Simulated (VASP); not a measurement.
A cell of La (dhcp) near equilibrium:

```
CELL_PARAMETERS angstrom
      1.88721    -3.26874     0.00000
      1.88721     3.26874     0.00000
      0.00000     0.00000    12.06427
ATOMIC_POSITIONS crystal
  La 0.00000 0.00000 0.50000
  La 0.00000 0.00000 0.00000
  La 0.33333 0.66667 0.25000
  La 0.66667 0.33333 0.75000
```

These are PBE GGA, VASP's PBE PAW potentials (set 64) (plane waves; VASP 6.6.1) values and carry that method's errors.

| run | ΔE (meV/atom) | σxx | σyy | σzz | largest shear component, with its sign (GPa) | largest force (eV/Å) |
|---|---|---|---|---|---|---|
| as it is | 0.0 | 0.11 | 0.11 | 0.04 | 0.00 | 0.000 |
| after one change | 0.9 | 0.29 | 0.59 | 0.16 | 0.00 | 0.010 |
Stress is in GPa, positive when the cell is compressed.

Q: Which change was made?
A) uniaxial strain of -1.0 % along y
B) atom 1 (La) moved by -0.200 Å along x
C) atom 4 (La) moved by -0.200 Å along x
D) atom 3 (La) moved by -0.075 Å along y

A: A, uniaxial strain of -1.0 % along y

The crystal is elemental La in the dhcp structure.
